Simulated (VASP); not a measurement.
Data:

```
MnNi4Y
1.0
    0.00000     3.47247     3.47247
    3.47247     0.00000     3.47247
    3.47247     3.47247     0.00000
Y Mn Ni
1 1 4
Cartesian
  0.00000   0.00000   0.00000
  1.73623   1.73623   1.73623
  2.60977   2.60977   4.33516
  2.60977   4.33516   2.60977
  4.33516   4.33516   4.33516
  4.33516   2.60977   2.60977
```

Calculation: PBEsol GGA, VASP's PBE PAW potentials (set 64) (plane waves; VASP). Numerical set-up: 300 eV cut-off, 6×6×6 Γ-centred mesh, Gaussian smearing of 0.14 eV, potentials Y_sv Mn_pv Ni.

The run has a spin-polarised start. Other spin orders were not tried in this run.

Problem. Give the spin-up energies of bands 23, 24 and 26 to 37 at the high-symmetry points, in eV from the Fermi level.

Solution. 
```tsv
band	Γ	X	U	L	W
23	-1.05	-2.15	-2.04	-1.90	-1.95
24	-1.05	-1.88	-1.85	-1.67	-1.94
26	-1.03	-1.75	-1.54	-1.44	-1.62
27	-1.03	-1.31	-1.46	-1.37	-1.34
28	-1.03	-1.26	-1.25	-1.37	-1.31
29	-1.02	-1.26	-1.09	-1.07	-1.21
30	-1.02	-0.98	-1.07	-1.02	-1.02
31	-0.10	-0.96	-0.96	-1.02	-1.00
32	-0.10	-0.96	-0.89	-0.90	-0.82
33	-0.10	-0.94	-0.84	-0.90	-0.76
34	0.22	-0.79	-0.73	-0.10	-0.67
35	0.22	-0.31	-0.40	0.93	-0.35
36	0.22	1.29	0.70	0.97	-0.07
37	0.81	1.29	1.25	0.97	1.93
```

Problem. Give the spin-down energies of bands 23, 24 and 26 to 37 at the high-symmetry points, in eV from the Fermi level.

Solution. 
```
band      Γ      X      U      L      W
----  -----  -----  -----  -----  -----
23    -0.65  -1.54  -1.28  -1.52  -1.44
24    -0.65  -1.44  -1.25  -0.69  -1.12
26    -0.58  -0.61  -0.83  -0.69  -0.97
27    -0.58  -0.61  -0.80  -0.51  -0.90
28    -0.16  -0.60  -0.51  -0.51  -0.38
29    -0.16  -0.58  -0.34   0.38  -0.36
30    -0.16   0.02   0.01   0.65   0.10
31     0.38   0.20   0.40   0.65   0.16
32     0.38   1.12   0.97   0.78   1.11
33     0.38   1.12   1.16   0.95   1.14
34     0.85   1.27   1.20   0.95   1.14
35     1.29   1.71   1.36   1.30   1.15
36     1.29   1.71   1.68   1.30   1.63
37     1.29   1.96   2.04   1.57   2.53
```

It has no gap at this level: it comes out as a metal or semimetal.

The structure comes from a computed database's YMnNi4 entry; how it stands against other phases isn't given here. The cell was not relaxed at this level.
